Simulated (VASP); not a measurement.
Computed with vdW-DF-cx, VASP's PBE PAW potentials (set 64) (plane waves; VASP).

VASP ran on this input.

INCAR:
```
SYSTEM = MnSb
PREC = Accurate
ENCUT = 520
EDIFF = 1E-6
NELM = 100
ALGO = Normal
LREAL = .FALSE.
LASPH = .TRUE.
ISMEAR = 1
SIGMA = 0.1
GGA = CX
LUSE_VDW = .TRUE.
AGGAC = 0.0
LMAXMIX = 4
ISPIN = 2
MAGMOM = 3.6 3.6 0.0 0.0
LORBIT = 10
LWAVE = .FALSE.
LCHARG = .FALSE.
IBRION = 2
ISIF = 3
NSW = 60
EDIFFG = -0.02
```

POSCAR:
```
MnSb
1
    1.9907004547    -3.4479944037    -0.0000000000
    1.9907004547     3.4479944037     0.0000000000
    0.0000000000     0.0000000000     5.5310968142
Mn Sb
2 2
Direct
  0.0000000000   0.0000000000   0.5000000000
  0.0000000000   0.0000000000   0.0000000000
  0.3333330000   0.6666670000   0.2500000000
  0.6666670000   0.3333330000   0.7500000000
```

KPOINTS:
```
Regular mesh
0
Gamma
  8 8 5
```

POTCAR, in this order: Mn_pv Sb (PBE.64 set). Program: vasp_std.

**Question.** What will the output report for the number of irreducible k-points (NKPTS), largest plane-wave count, number of space-group operations, FFT grid (NGX, NGY, NGZ)?

**Answer.** 
```json
{
  "number of irreducible k-points (NKPTS)": "30",
  "largest_plane_wave_count": "2091",
  "number_of_space_group_operations": "24",
  "FFT grid (NGX, NGY, NGZ)": "30 × 30 × 42"
}
```

The compound is MnSb in the NiAs type structure. This run relaxes it. Symmetry was kept, so distortions that lower it aren't found. The start is the result of an earlier pass.
